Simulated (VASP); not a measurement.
An input for the unnamed code (written as the equivalent of a VASP run, and not itself run):

Unnamed-code input:
```yaml
crystal:
  lattice:
    - [2.3190669, -4.0167421, 0.0000000]
    - [2.3190669, 4.0167421, 0.0000000]
    - [0.0000000, 0.0000000, 7.5781440]
  atoms:
    - { symbol: Ag, position: [0.6666670, 0.3333330, 0.5000658] }
    - { symbol: Ag, position: [0.3333330, 0.6666670, 0.0000658] }
    - { symbol: I, position: [0.6666670, 0.3333330, 0.8749342] }
    - { symbol: I, position: [0.3333330, 0.6666670, 0.3749342] }
kpoints:
  mp_grid: { grid: [5, 5, 3] }
hamiltonian:
  xc: r2scan
  pseudopotentials: { kind: paw }
scf:
  occupations: { method: gaussian, width: 0.05 }
  max_iter: 100
relax:
  max_steps: 30
  f_tol: 0.001
output: { forces: true, stress: true, eigenvalues: true }
```

**Question.** Translate this input to VASP (INCAR, KPOINTS, POSCAR, choice of POTCAR).

**Answer.** This is not unique; one that fits is 
KPOINTS:
```
Automatic mesh
0
Gamma
5 5 3
0 0 0
```

### POSCAR
```
AgI
1
    2.3190669044    -4.0167421134     0.0000000000
    2.3190669044     4.0167421134     0.0000000000
    0.0000000000     0.0000000000     7.5781439875
Ag I
2 2
Direct
  0.6666670000   0.3333330000   0.5000658191
  0.3333330000   0.6666670000   0.0000658191
  0.6666670000   0.3333330000   0.8749341809
  0.3333330000   0.6666670000   0.3749341809
```

INCAR:
```
SYSTEM  =  AgI
PREC  =  Accurate; ENCUT  =  400; LREAL  =  .False.
LASPH  =  .True.
EDIFF  =  1E-8; NELM  =  100; ALGO  =  Normal
LMAXMIX  =  4; LMIXTAU  =  .True.
ISMEAR  =  0; SIGMA  =  0.05
METAGGA  =  R2SCAN
IBRION  =  1; NSW  =  30; ISIF  =  2
EDIFFG  =  -0.001
LWAVE  =  .False.; LCHARG  =  .False.
```

POTCAR, in this order: Ag I (PBE.64 set). Program: vasp_std.

The two are equivalent in intent, not identical: each code has its own PAW files, so the cut-off isn't converted (ENCUT is set for VASP's; basis.ecutwfc is left out, and the unnamed code then takes the one that its files recommend); the unnamed code stops its SCF on the density residual and VASP on the energy change (EDIFF).

The compound is AgI in the wurtzite structure. It was relaxed first. The start is the result of an earlier pass.
